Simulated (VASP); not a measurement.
# Cs$_{2}$O (space group R-3m): computed properties

All values below come from PBEsol GGA, VASP's PBE PAW potentials (set 64) (plane waves; VASP).

- space group = R-3m (166)
- cell = a = 4.1197 Å, b = 4.1197 Å, c = 20.2297 Å, α = 90.00°, β = 90.00°, γ = 120.00°
- volume per atom = 33.04 Å³/atom
- band gap (over mesh and band path) = 1.02 eV
- smallest direct gap (over mesh and band path) = 1.59 eV
- band-edge character without spin-orbit coupling = indirect, L to Γ
- band gap with spin-orbit coupling = 1.01 eV
- density = 4.72 g/cm³

```xyz
3
Lattice="2.0598 1.1892 6.7432 -2.0598 1.1892 6.7432 0.0000 -2.3785 6.7432" Properties=species:S:1:pos:R:3 pbc="T T T"
Cs     0.0000     0.0000     5.2293
Cs     0.0000     0.0000    15.0004
O      0.0000     0.0000     0.0000
```

Unless said otherwise, spin-orbit coupling is left out, though it shifts the bands of the heavy elements here.

The structure comes from a computed database's Cs2O entry (R-3m); how it stands against other phases isn't given here. It was relaxed first. Symmetry was kept, so distortions that lower it aren't found.
